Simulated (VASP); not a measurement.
Consider the following.

```
MgCl2
1.0
    1.83556     1.05976     6.10818
   -1.83556     1.05976     6.10818
    0.00000    -2.11952     6.10818
Mg Cl
1 2
Direct
  0.00000   0.00000   0.00000
  0.25810   0.25810   0.25810
  0.74190   0.74190   0.74190
```

Method: PBEsol GGA, VASP's PBE PAW potentials (set 64) (plane waves; VASP). Settings: 300 eV cut-off, 9×9×9 Γ-centred mesh, Fermi-Dirac smearing of 0.010 eV, potentials Mg Cl.

At this cut-off the stress carries a Pulay error, which pulls relaxed volumes low.

Task: Which forces act on the atoms, in eV/Å?

Result: 
```tsv
atom	Fx	Fy	Fz
Mg1	0.000	0.000	0.000
Cl2	0.000	0.000	0.201
Cl3	0.000	0.000	-0.201
```

Task: Give the stress tensor in GPa (positive for a compressed cell).

Result: 
```
-2.08   0.00   0.00
 0.00  -2.08   0.00
 0.00   0.00  -1.49
```
The pressure is its mean diagonal, -1.88 GPa.

The structure comes from a computed database's MgCl2 entry (R-3m), a phase known from measurement. The cell was not relaxed at this level.
